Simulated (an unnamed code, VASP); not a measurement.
KP6Ir in VASP and in the unnamed code

```xyz
8
Lattice="5.4468 -0.6193 -0.7151 -1.2952 5.3266 -0.7151 -1.2952 -1.4686 5.1699" Properties=species:S:1:pos:R:3 pbc="T T T"
Ir    0.0000    0.0000    0.0000
P     2.1750    3.5805   -0.4342
P    -1.2056    2.0403    3.4818
P     3.2806   -0.8019    2.5167
P     0.6814   -0.3417    4.1740
P     4.0620    1.1985    0.2580
P    -0.4242    4.0407    1.2231
K     1.4282    1.6194    1.8699
```

The cell was built by a generator and needn't be a form met in nature.

Alike in both runs: functional r2SCAN; k mesh 4 × 4 × 4; no spin polarisation.

The unnamed code relaxed the structure, and its values are those at the end. VASP's run is a single point on that final structure, the one shown.

```csv
,VASP,unnamed code
version,VASP 6.6.1,unnamed code
potentials or method,"VASP PAW PBE potentials, release 64 (Ir, P, K_sv)",PAW plane waves
plane-wave cutoff (eV),520,500
occupations,"fermi-dirac, width 0.1 eV",fermi-dirac
valence electrons in the cell,48,56
```

The unnamed code gave:

* pressure (GPa): 0.0
* rms of the force components (eV/Å): 0.002

Question: Estimate VASP's values.

Answer: Pressure (GPa): 0.1; rms of the force components (eV/Å): 0.018.

The two sets of potentials don't hold the same shells in valence. The unnamed code warned: «structure_snapped_to_symmetry».

Caveats: the PAW data sets were made with another functional, which shifts forces and pressure a little (VASP). The runs have no spin-orbit coupling, so splittings on Ir are missing.

Cost of the runs:

- unnamed code: 253 s of wall time on 2 threads of an Intel Xeon Platinum 8488C (Sapphire Rapids), started by `dft run input.yaml --threads 2 --pin off --max-ram 3584MiB --backend cpu --events-out ev --progress --plain --runs-dir out`.

Each run was timed once on a host shared with other jobs, which can slow it. The unnamed code's time covers its whole relaxation, of 19 steps. The unnamed code was a development build.
